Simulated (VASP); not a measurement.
# Pb₈C, nudged elastic band: which settings are enough?

Pb₈C, defect, 9 atoms in the cell. PBE, nudged elastic band; PAW potentials Pb_d, C (PBE set). VASP 6.6.1.

Wanted: barrier within 0.02 eV.

Path: an interstitial C atom hops to the next site of its kind; Moving images: 3.

The series start from Cutoff ENCUT (eV): 400; k mesh: 3 × 3 × 3; SCF threshold EDIFF (eV): 1e-5; PREC: Normal; LREAL: no. Each series keeps the choices made before it, and each single choice may use up half of a tolerance. Times cover all steps of a run.

## Cutoff ENCUT (eV)

| Cutoff ENCUT (eV) | Barrier (eV) | Time (s) |
|---|---|---|
| 350 | 1.336 | 227 |
| 400 | 1.335 | 308 |
| 450 | 1.333 | 370 |
| 500 | 1.333 | 556 |
| 550 | 1.334 | 639 |
| 600 (reference) | 1.333 | 693 |

## k mesh

| k mesh | Barrier (eV) | Time (s) |
|---|---|---|
| 2 × 2 × 2 | 1.538 | 526 |
| 3 × 3 × 3 | 1.336 | 227 |
| 4 × 4 × 4 (reference) | 1.734 | 481 |

## SCF threshold EDIFF (eV)

| SCF threshold EDIFF (eV) | Barrier (eV) | Time (s) |
|---|---|---|
| 0.001 | 1.733 | 373 |
| 0.0001 | 1.732 | 480 |
| 1e-5 | 1.734 | 481 |
| 1e-6 (reference) | 1.734 | 593 |

## PREC

| PREC | Barrier (eV) | Time (s) |
|---|---|---|
| Normal | 1.733 | 373 |
| Accurate | 1.737 | 789 |

## LREAL

| LREAL | Barrier (eV) | Time (s) |
|---|---|---|
| no | 1.733 | 373 |
| Auto | 1.734 | 541 |

## Question

The rows run from the loosest to the tightest (no order: PREC, LREAL). For each series: choose the loosest value from which every tighter one stays within half of the tolerance; where there is no order, keep the first row unless others stay within half of the tolerance and take at least 30 % less time, and then take the fastest.

## Answer

- Cutoff ENCUT (eV): 350
- k mesh: 4 × 4 × 4, the tightest run, since the next looser one is off by more than half of the tolerance (convergence isn't shown beyond it)
- SCF threshold EDIFF (eV): 0.001
- PREC: Normal
- LREAL: no

## All choices together

| Input | Barrier (eV) | Time (s) |
|---|---|---|
| chosen settings | 1.733 | 373 |
| reference settings throughout | 1.733 | 1696 |

The chosen settings stay within the tolerance of the reference run, but the reference itself isn't shown to be converged in: k mesh.

## The input

INCAR.step1:
```
PREC     = Normal         # precision mode
ENCUT    = 350            # plane-wave cutoff, eV
EDIFF    = 0.001          # SCF threshold, eV
ISMEAR   = 1              # smearing method
SIGMA    = 0.1            # smearing width, eV
LREAL    = False          # projectors in reciprocal space
LASPH    = True           # aspherical terms in the spheres
NELM     = 100            # most SCF steps
ALGO     = Normal         # electronic algorithm
LWAVE    = False          # write WAVECAR
LCHARG   = False          # write CHGCAR
IBRION   = 2              # ionic algorithm
NSW      = 100            # ionic steps
ISIF     = 2              # what is computed and relaxed
EDIFFG   = -0.02          # ionic threshold
POTIM    = 0.5            # step
KPAR     = 6             
```

INCAR.step3, as INCAR.step1 but for:
```
- IBRION = 2
- ISIF = 2
- EDIFFG = -0.02
- POTIM = 0.5
- KPAR = 6
+ IBRION = 1
+ POTIM = 0.3
+ EDIFFG = -0.05
+ SPRING = -5
+ IMAGES = 3
+ KPAR = 2
```

KPOINTS:
```
Automatic mesh
0
Gamma
  4 4 4
  0 0 0
```

00/POSCAR:
```
Pb8C
1.0
    0.0000000000      4.9500400000      4.9500400000
    4.9500400000      0.0000000000      4.9500400000
    4.9500400000      4.9500400000      0.0000000000
Pb C
8 1
Direct
    1.0000000000      1.0000000000      1.0000000000
    0.0005584830      0.0005584830      0.4994415170
    0.0005584830      0.4994415170      0.0005584830
    0.0005584830      0.4994415170      0.4994415170
    0.4994415170      0.0005584830      0.0005584830
    0.4994415170      0.0005584830      0.4994415170
    0.4994415170      0.4994415170      0.0005584830
    0.5000000000      0.5000000000      0.5000000000
    0.2500000000      0.2500000000      0.2500000000
```

01/POSCAR:
```
Pb8C
1.0
    0.0000000000      4.9500400000      4.9500400000
    4.9500400000      0.0000000000      4.9500400000
    4.9500400000      4.9500400000      0.0000000000
Pb C
8 1
Direct
    0.9842645459      0.9995842233      0.9995832410
   -0.0135487481      0.0030210447      0.4969789553
   -0.0135487427      0.4969789553      0.0030210447
   -0.0226970676      0.5037494117      0.5037503951
    0.4848027392     -0.0037503951     -0.0037494117
    0.4952625645     -0.0296058035      0.5296058035
    0.4952625573      0.5296058029     -0.0296058029
    0.4834320104      0.5004167588      0.5004157768
    0.3567701410      0.2500000015      0.2499999985
```

02/POSCAR:
```
Pb8C
1.0
    0.0000000000      4.9500400000      4.9500400000
    4.9500400000      0.0000000000      4.9500400000
    4.9500400000      4.9500400000      0.0000000000
Pb C
8 1
Direct
    0.9760823894      0.9984300714      0.9984291287
   -0.0290619583      0.0017099519      0.4982900481
   -0.0290619526      0.4982900481      0.0017099519
   -0.0311255025      0.5017533861      0.5017543294
    0.4723822130     -0.0017543294     -0.0017533861
    0.4727865592     -0.0500208221      0.5500208221
    0.4727865504      0.5500208221     -0.0500208220
    0.4729415901      0.5015708713      0.5015699286
    0.4722701119      0.2500000000      0.2500000000
```

03/POSCAR:
```
Pb8C
1.0
    0.0000000000      4.9500400000      4.9500400000
    4.9500400000      0.0000000000      4.9500400000
    4.9500400000      4.9500400000      0.0000000000
Pb C
8 1
Direct
    0.9670706632      0.9964349557      0.9964357866
   -0.0425527935      0.0031494485      0.4968505515
   -0.0425527975      0.4968505515      0.0031494485
   -0.0398346685      0.5005203923      0.5005195625
    0.4612052860     -0.0005195625     -0.0005203923
    0.4494804327     -0.0295968940      0.5295968940
    0.4494804380      0.5295968936     -0.0295968936
    0.4599414053      0.5035642135      0.5035650443
    0.5877620343      0.2500000011      0.2499999988
```

04/POSCAR:
```
Pb8C
1.0
    0.0000000000      4.9500400000      4.9500400000
    4.9500400000      0.0000000000      4.9500400000
    4.9500400000      4.9500400000      0.0000000000
Pb C
8 1
Direct
    0.9435087509      1.0009356936      1.0009356936
   -0.0564912491      0.0009356936      0.4990643064
   -0.0564912491      0.4990643064      0.0009356936
   -0.0555555556      0.5000000000      0.5000000000
    0.4444444444      0.0000000000      0.0000000000
    0.4453801380      0.0009356936      0.4990643064
    0.4453801380      0.4990643064      0.0009356936
    0.4453801380      0.4990643064      0.4990643064
    0.6944444444      0.2500000000      0.2500000000
```

POSCAR.step1:
```
Pb8C
1.0
    0.0000000000      4.9500400000      4.9500400000
    4.9500400000      0.0000000000      4.9500400000
    4.9500400000      4.9500400000      0.0000000000
Pb C
8 1
Direct
    0.0000000000      0.0000000000      0.0000000000
    0.0000000000      0.0000000000      0.5000000000
    0.0000000000      0.5000000000      0.0000000000
    0.0000000000      0.5000000000      0.5000000000
    0.5000000000      0.0000000000      0.0000000000
    0.5000000000      0.0000000000      0.5000000000
    0.5000000000      0.5000000000      0.0000000000
    0.5000000000      0.5000000000      0.5000000000
    0.2500000000      0.2500000000      0.2500000000
```

POSCAR.step2:
```
Pb8C
1.0
    0.0000000000      4.9500400000      4.9500400000
    4.9500400000      0.0000000000      4.9500400000
    4.9500400000      4.9500400000      0.0000000000
Pb C
8 1
Direct
    0.0000000000      0.0000000000      0.0000000000
    0.0000000000      0.0000000000      0.5000000000
    0.0000000000      0.5000000000      0.0000000000
    0.0000000000      0.5000000000      0.5000000000
    0.5000000000      0.0000000000      0.0000000000
    0.5000000000      0.0000000000      0.5000000000
    0.5000000000      0.5000000000      0.0000000000
    0.5000000000      0.5000000000      0.5000000000
   -0.2500000000      0.2500000000      0.2500000000
```

Commands (each step's output is kept before the next begins):
```
cat potpaw_PBE.64/Pb_d/POTCAR potpaw_PBE.64/C/POTCAR > POTCAR
cp INCAR.step1 INCAR
cp POSCAR.step1 POSCAR
mpirun -np 6 vasp_std > vasp.out
cp POSCAR.step2 POSCAR
mpirun -np 6 vasp_std > vasp.out
# 00 and 04 hold the relaxed ends, the second shifted as a whole so that the mean position stays; the images between are interpolated (pair-distance (IDPP))
cp INCAR.step3 INCAR
mpirun -np 6 vasp_std > vasp.out
```

Limits: the cell holds 9 atoms, so the vacancy or interstitial meets its own images and the barrier isn't that of a lone defect; the middle image stays on the straight, symmetric line between the sites; a way around it wasn't tried.

The chosen input took VASP 6.6.1 373 s on 6 cores (Intel Xeon Platinum 8375C @ 2.90GHz (Ice Lake)), a shared host.
